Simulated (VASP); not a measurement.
VASP input:

**INCAR**
```
SYSTEM = EuGe2
PREC = Accurate
ENCUT = 400
EDIFF = 1E-6
NELM = 100
ALGO = Normal
LREAL = .FALSE.
LASPH = .TRUE.
ISMEAR = 1
SIGMA = 0.1
LMAXMIX = 6
LWAVE = .FALSE.
LCHARG = .FALSE.
ISIF = 2
METAGGA = R2SCAN
LEPSILON = .TRUE.
```

File KPOINTS:
```
Automatic mesh
0
Gamma
6 6 6
0 0 0
```

POSCAR:
```
EuGe2
1
    0.0000000000     3.6453330000     3.6453330000
    3.6453330000     0.0000000000     3.6453330000
    3.6453330000     3.6453330000     0.0000000000
Eu Ge
1 2
Direct
  0.0000000000   0.0000000000   0.0000000000
  0.2500000000   0.2500000000   0.2500000000
  0.7500000000   0.7500000000   0.7500000000
```

POTCAR, in this order: Eu_2 Ge_d (PBE.64 set). Program: vasp_std.

Output

File standard output:
```
 POSCAR found type information on POSCAR EuGe
 POSCAR found :  2 types and       3 ions
 Reading from existing POTCAR
 Reading from existing POTCAR

 -----------------------------------------------------------------------------
|                                                                             |
|               ----> ADVICE to this user running VASP <----                  |
|                                                                             |
|     You enforced a specific xc type in the INCAR file but a different       |
|     type was found in the POTCAR file.                                      |
|     I HOPE YOU KNOW WHAT YOU ARE DOING!                                     |
|                                                                             |
 -----------------------------------------------------------------------------

 LDA part: xc-table for (None), standard interpolation
 POSCAR, INCAR and KPOINTS ok, starting setup
 WAVECAR not read
 entering main loop
       N       E                     dE             d eps       ncg     rms          rms(c)
DAV:   1     0.213295524457E+03    0.21330E+03   -0.16477E+04   704   0.280E+03
DAV:   2    -0.193547132927E+02   -0.23265E+03   -0.23052E+03   848   0.628E+02
DAV:   3    -0.558055129986E+02   -0.36451E+02   -0.36323E+02   956   0.171E+02
DAV:   4    -0.575210341086E+02   -0.17155E+01   -0.17101E+01   880   0.415E+01
DAV:   5    -0.576216109752E+02   -0.10058E+00   -0.10055E+00  1058   0.107E+01    0.136E+01
DAV:   6    -0.545739449337E+02    0.30477E+01   -0.10991E+00   968   0.137E+01    0.673E+00
DAV:   7    -0.545859093137E+02   -0.11964E-01   -0.77133E-02   992   0.349E+00    0.133E+00
DAV:   8    -0.545870710533E+02   -0.11617E-02   -0.60173E-03   908   0.719E-01    0.160E-01
DAV:   9    -0.545872243443E+02   -0.15329E-03   -0.15838E-03   928   0.578E-01    0.539E-02
DAV:  10    -0.545872502886E+02   -0.25944E-04   -0.21663E-04   842   0.182E-01    0.383E-02
DAV:  11    -0.545872598944E+02   -0.96058E-05   -0.42113E-05  1086   0.721E-02    0.492E-03
DAV:  12    -0.545872591549E+02    0.73953E-06   -0.30213E-06   708   0.203E-02
   1 F= -.54587259E+02 E0= -.54588413E+02  d E =0.346255E-02

 -----------------------------------------------------------------------------
|                                                                             |
|     EEEEEEE  RRRRRR   RRRRRR   OOOOOOO  RRRRRR      ###     ###     ###     |
|     E        R     R  R     R  O     O  R     R     ###     ###     ###     |
|     E        R     R  R     R  O     O  R     R     ###     ###     ###     |
|     EEEEE    RRRRRR   RRRRRR   O     O  RRRRRR       #       #       #      |
|     E        R   R    R   R    O     O  R   R                               |
|     E        R    R   R    R   O     O  R    R      ###     ###     ###     |
|     EEEEEEE  R     R  R     R  OOOOOOO  R     R     ###     ###     ###     |
|                                                                             |
|     You have switched on METAGGA and linear-response routines. This         |
|     combination is currently not supported. If you have selected            |
|     LEPSILON=.TRUE., you can try using LCALCEPS=.TRUE. instead. In all      |
|     other cases, VASP will stop. SOOO sorry...                              |
|                                                                             |
|       ---->  I REFUSE TO CONTINUE WITH THIS SICK JOB ... BYE!!! <----       |
|                                                                             |
 -----------------------------------------------------------------------------
```

Question: From input and log, find the fault in this run and mend it.

Answer: The cause: LEPSILON was set with a meta-GGA. VASP stops with an error: You have switched on METAGGA and linear-response routines. This combination is currently not supported. If you have selected LEPSILON=.TRUE., you can try using LCALCEPS=.TRUE. instead. In all other cases, VASP will stop. SOOO sorry... ----> I REFUSE TO CONTINUE WITH THIS SICK JOB ... BYE!!! <---- To get past this stop, use a GGA with LEPSILON, or finite fields (LCALCEPS) with the meta-GGA. Both are meant for insulators. In this cell the smearing leaves levels near the Fermi level partly filled, so check first that there is a gap; without one, a static dielectric constant has no meaning. The plain static run on this cell (PBE GGA, plane waves, VASP's PBE PAW potentials (set 64)) converges, and its OSZICAR ends with
```
   1 F= -.10735129E+02 E0= -.10736016E+02  d E =0.266089E-02
```

The structure was generated: EuGe2 was put into the fluorite type (Fm-3m), which need not be its known phase. The cell was not relaxed at this level. The 4f electrons are frozen in the core of the lanthanide potential, so 4f levels, which can set the real gap, and their magnetism are missing.
